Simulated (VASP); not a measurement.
A convergence study with VASP on SnTe (rock salt): one setting is varied, all else stays as given below, so the limit is that of these other settings. The cell's lengths are 1 % over those of the tabulated start and one atom is moved, so it is off equilibrium.

```
SnTe
1.0
    0.00000     3.19160     3.19160
    3.19160     0.00000     3.19160
    3.19160     3.19160     0.00000
Sn Te
1 1
Direct
  0.00000   0.00000   0.00000
  0.49051   0.50949   0.50949
```

These are PBE GGA, VASP's PBE PAW potentials (set 64) (plane waves; VASP) values and carry that method's errors. The tightest run used: 1000 eV cut-off, 8×8×8 Γ-centred mesh, Gaussian smearing of 0.050 eV, potentials Sn_d Te.

Gaps are read on the run's mesh, which can miss a band edge.

```
setting      E (eV/atom)  pressure (GPa)  largest force (eV/Å)  gap on the mesh (eV)  plane waves
-----------  -----------  --------------  --------------------  --------------------  -----------
ENCUT = 150      -1.8934         -100.10                 0.020                 0.199          290
ENCUT = 200      -3.7308           -7.17                 0.017                 0.152          444
ENCUT = 250      -3.7810            0.49                 0.019                 0.150          604
```

These are the cheaper rows. Estimate the results at ENCUT = 1000, and how far the last row shown lies from them.

| quantity | tightest run | last row shown is off by |
|---|---|---|
| E (eV/atom) | -3.7816 | 0.0006 |
| pressure (GPa) | 0.58 | -0.09 |
| largest force (eV/Å) | 0.018 | 0.000 |
| gap on the mesh (eV) | 0.150 | 0.000 |

Left out are rungs that failed or repeat a setting and relaxations that didn't move; long series are thinned to 24 rows.

The compound is SnTe in the rock salt structure, which distorts at low temperature. The cell was not relaxed at this level, it is distorted from the ideal structure.
